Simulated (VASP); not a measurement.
# Zr5Sn3 (R32) in VASP: single point with PBE

Aim: the single point of Zr5Sn3 with PBE.

All numbers are computed with VASP 6.6.1; they aren't measurements. Logs are shortened: lines on timing, memory, paths and dates and some standing lists are left out, and cuts for length are marked.

## (1) The cell of the first run

Symmetry: R32, No. 155, trigonal system. The conventional cell has a = 5.973 Å, b = 5.973 Å, c = 19.462 Å, α = 90.00°, β = 90.00°, γ = 120.00°. Zr (site symmetry 3) has 4 Zr at 2.57 to 2.87 Å and 6 Sn at 3.24 to 3.27 Å within 3.4 Å. Zr (site symmetry 2) has 8 Zr at 2.87 to 3.63 Å and 2 Sn at 3.37 Å within 3.8 Å. Sn (site symmetry 2) has 4 Sn at 2.99 Å and 6 Zr at 3.24 to 3.37 Å within 3.9 Å.

The cell was generated, and may not be a known phase.

## (2) Single point, PBE

INCAR reads:

```
SYSTEM = Zr5Sn3
ALGO     = Normal         ! electronic algorithm
EDIFF    = 1E-6           ! SCF threshold, eV
ENCUT    = 520            ! plane-wave cutoff, eV
GGA      = PE             ! functional
ISIF     = 2              ! what is computed and relaxed
ISMEAR   = 0              ! smearing method
LASPH    = .True.         ! aspherical terms in the spheres
LCHARG   = .True.         ! write CHGCAR
LELF     = .True.         ! ELF
LREAL    = .False.        ! projectors in reciprocal space
LVHAR    = .True.       
LWAVE    = .False.        ! write WAVECAR
NBANDS   = 61             ! bands
NELM     = 100            ! most SCF steps
PREC     = Accurate       ! precision mode
SIGMA    = 0.1            ! smearing width, eV
```

KPOINTS reads:

```
k-points
0
Gamma
  9 9 9
  0 0 0
```

POSCAR reads:

```
Zr5Sn3
1.0
    2.9863194671      1.7241523482      6.4874027413
   -2.9863194671      1.7241523482      6.4874027413
    0.0000000000     -3.4483046964      6.4874027413
Zr Sn
5 3
Direct
    0.4339168309      0.4339168309      0.4339168309
    0.5660831691      0.5660831691      0.5660831691
    0.6990150625      0.3009849375      0.0000000000
    0.3009849375      0.0000000000      0.6990150625
    0.0000000000      0.6990150625      0.3009849375
    0.9974540331      0.5000000000      0.0025459669
    0.5000000000      0.0025459669      0.9974540331
    0.0025459669      0.9974540331      0.5000000000
```

Potentials or basis: VASP PAW PBE potentials, release 64 (Zr_sv, Sn_d).

Command:

```bash
> cat potpaw_PBE.64/Zr_sv/POTCAR potpaw_PBE.64/Sn_d/POTCAR > POTCAR
> mpirun -np 1 vasp_std > vasp.out
```

OUTCAR:

```text
SYSTEM = Zr5Sn3
   EDIFF = 1E-6
   ENCUT = 520
   GGA = PE
   ISIF = 2
   ISMEAR = 0
   LASPH = .True.
   LREAL = .False.
   NELM = 100
   PREC = Accurate

 ion  position               nearest neighbor table
   1  0.434  0.434  0.434-   2 2.57   4 2.87   3 2.87   5 2.87   6 3.24   7 3.24   8 3.24   6 3.27
                             7 3.27   8 3.27
   2  0.566  0.566  0.566-   1 2.57   5 2.87   3 2.87   4 2.87   6 3.24   7 3.24   8 3.24   6 3.27
                             7 3.27   8 3.27
   3  0.699  0.301  0.000-   1 2.87   2 2.87   4 3.11   5 3.11   7 3.37   6 3.37   5 3.63   4 3.63
                             4 3.63   5 3.63
   4  0.301  0.000  0.699-   1 2.87   2 2.87   5 3.11   3 3.11   7 3.37   8 3.37   3 3.63   5 3.63
                             5 3.63   3 3.63
   5  0.000  0.699  0.301-   2 2.87   1 2.87   4 3.11   3 3.11   6 3.37   8 3.37   3 3.63   4 3.63
                             4 3.63   3 3.63
   6  0.997  0.500  0.003-   8 2.99   8 2.99   7 2.99   7 2.99   2 3.24   1 3.24   1 3.27   2 3.27
                             3 3.37   5 3.37
   7  0.500  0.003  0.997-   8 2.99   8 2.99   6 2.99   6 2.99   2 3.24   1 3.24   2 3.27   1 3.27
                             3 3.37   4 3.37
   8  0.003  0.997  0.500-   6 2.99   7 2.99   6 2.99   7 2.99   1 3.24   2 3.24   1 3.27   2 3.27
                             4 3.37   5 3.37

  LATTYP: Found a trigonal (rhomboedric) cell.
 ALAT       =     7.3469176943
 COS(alpha) =     0.6695603320

  Lattice vectors:

 A1 = (   2.9863194671,   1.7241523482,   6.4874027413)
 A2 = (  -2.9863194671,   1.7241523482,   6.4874027413)
 A3 = (   0.0000000000,  -3.4483046964,   6.4874027413)

Analysis of symmetry for initial positions (statically):
=====================================================================
 Subroutine PRICEL returns:
 Original cell was already a primitive cell.

 Routine SETGRP: Setting up the symmetry group for a
 trigonal (rhombohedral) supercell.

 Subroutine GETGRP returns: Found  6 space group operations
 (whereof  6 operations were pure point group operations)
 out of a pool of 12 trial point group operations.

The static configuration has the point symmetry D_3 .

Analysis of symmetry for dynamics (positions and initial velocities):
=====================================================================
 Subroutine PRICEL returns:
 Original cell was already a primitive cell.

 Routine SETGRP: Setting up the symmetry group for a
 trigonal (rhombohedral) supercell.

 Subroutine GETGRP returns: Found  6 space group operations
 (whereof  6 operations were pure point group operations)
 out of a pool of 12 trial point group operations.

[... 121 lines left out ...]
   TEBEG  =    0.0;   TEEND  =   0.0 temperature during run
   PSTRESS=    0.0 pullay stress
   NELECT =     102.0000    total number of electrons
   NUPDOWN=      -1.0000    fix difference up-down
   EMIN   =  10.00;   EMAX   =-10.00  energy-range for DOS
   EFERMI =   0.00;   METHOD = LEGACY
   ISMEAR =     0;   SIGMA  =   0.10  broadening in eV -4-tet -1-fermi 0-gaus
   EFERMI_NEDOS =   21; number of points for ismear=-14 and -15
   IALGO  =     38    algorithm
   IMIX   =      4    mixing-type and parameters
     AMIX     =   0.40;   BMIX     =  1.00
     AMIX_MAG =   1.60;   BMIX_MAG =  1.00
  volume/ion in A,a.u.               =      25.05       169.06
  Fermi-wavevector in a.u.,A,eV,Ry     =   1.307064  2.469993 23.244418  1.708417
  Thomas-Fermi vector in A             =   2.437824
   LORBIT       =      0    0 simple, 1 ext, 2 COOP (PROOUT), +10 PAW based schemes
   GGA     = PE    functional components
   LHFCALC =     F    Hartree Fock is set to
   AEXX    =    0.0000 exact exchange contribution
   IVDW    =     0    specifies the selected vdW correction
   LEPSILON=     F    determine dielectric tensor
   LRPA    =     F    only Hartree local field effects (RPA)
 non-spin polarized calculation
 Gauss-broadening in eV      SIGMA  =   0.10
  energy-cutoff  :      520.00
  volume of cell :      200.42
 maximum number of plane-waves:      5419
   NGX = 27   NGY = 27   NGZ = 27

 number of electron     101.9999995 magnetization

 Free energy of the ion-electron system (eV)
  ---------------------------------------------------
  ext. energy  EPLUGINS =         0.00000000
  ---------------------------------------------------
  free energy    TOTEN  =       -51.40821221 eV

  energy without entropy =      -51.37227145  energy(sigma->0) =      -51.39024183

 E-fermi :   8.5033     XC(G=0): -10.6646

 val. band max:        8.5004316351   @ k =   0.2222   0.1111   0.1111
 cond. band min:       8.5045751000   @ k =  -0.4444   0.3333   0.3333
 fundamental gap:      0.0041434649
 Fermi energy:         8.5033478493

 k-point     1 :       0.0000    0.0000    0.0000
  band No.  band energies     occupation
      1     -40.5751      2.00000
      2     -40.4887      2.00000
      3     -40.4887      2.00000
      4     -40.1636      2.00000
      5     -39.9411      2.00000
      6     -19.1311      2.00000
[... 1525 lines left out ...]
     60      10.2776      0.00000
     61      10.7444      0.00000

 [... further k-points ...]

------------------------ aborting loop because EDIFF is reached ----------------------------------------

  FORCE on cell =-STRESS in cart. coord.  units (eV):
  Direction    XX          YY          ZZ          XY          YZ          ZX
  --------------------------------------------------------------------------------------
  -------------------------------------------------------------------------------------
  Total       -0.0038412     -0.0038412      0.0552620      0.0000000      0.0000000      0.0000000
  in kB       -0.0307072     -0.0307072      0.4417769      0.0000000      0.0000000      0.0000000
  external PRESSURE =       0.1267875 kB  Pullay stress =       0.0000000 kB

 VOLUME and BASIS-vectors are now :
 -----------------------------------------------------------------------------
  energy-cutoff  :      520.00
  volume of cell :      200.42
      direct lattice vectors                 reciprocal lattice vectors
     2.986319467  1.724152348  6.487402741     0.167430178  0.096665858  0.051381631
    -2.986319467  1.724152348  6.487402741    -0.167430178  0.096665858  0.051381631
     0.000000000 -3.448304696  6.487402741     0.000000000 -0.193331717  0.051381631

 POSITION                                       TOTAL-FORCE (eV/Angst)
 -----------------------------------------------------------------------------------
      0.00000      0.00000      8.44498         0.000000     -0.000000     -0.016420
      0.00000      0.00000     11.01723         0.000000     -0.000000      0.016420
      1.18865      1.72415      6.48740         0.001502     -0.000000      0.000000
      0.89884     -1.89147      6.48740        -0.000751     -0.001301      0.000000
     -2.08748      0.16732      6.48740        -0.000751      0.001301      0.000000
      1.48556      2.57306      9.73110         0.001044      0.001809      0.000000
      1.48556     -2.57306      9.73110         0.001044     -0.001809      0.000000
     -2.97111      0.00000      9.73110        -0.002088     -0.000000      0.000000
 -----------------------------------------------------------------------------------
    total drift:                               -0.000000     -0.000000      0.000000

  FREE ENERGIE OF THE ION-ELECTRON SYSTEM (eV)
  ---------------------------------------------------
  free  energy   TOTEN  =       -51.4082122080 eV

  energy  without entropy=      -51.3722714513  energy(sigma->0) =      -51.39024183
```

Wall time 17 min (1 thread of Intel Xeon 6975P-C (Granite Rapids), shared host); peak memory 0.95 GiB.

Results:

```yaml
Free_energy: -51.4082 eV
Pressure: 0.0 GPa
Largest_force: 0.016 eV/Å
Band_gap_on_the_k_mesh: zero (bands 51 and 52 overlap by 0.22 eV)
```

Forces in eV/Å, atoms in the order of the input:
```
Zr   0.000  0.000 -0.016
Zr   0.000  0.000  0.016
Zr   0.002  0.000  0.000
Zr  -0.001 -0.001  0.000
Zr  -0.001  0.001  0.000
Sn   0.001  0.002  0.000
Sn   0.001 -0.002  0.000
Sn  -0.002  0.000  0.000
```

Levels at points of the mesh, in eV from the Fermi level:
```
           k point  band 47  band 48  band 49  band 50  band 51  band 52  band 53  band 54  band 55  band 56
(0.00, 0.00, 0.00)    -1.11    -0.89    -0.24    -0.24    -0.20    -0.05     0.15     0.19     0.76     0.76
```

Caveat: spin-orbit coupling is left out, which moves the levels of the heavy elements.
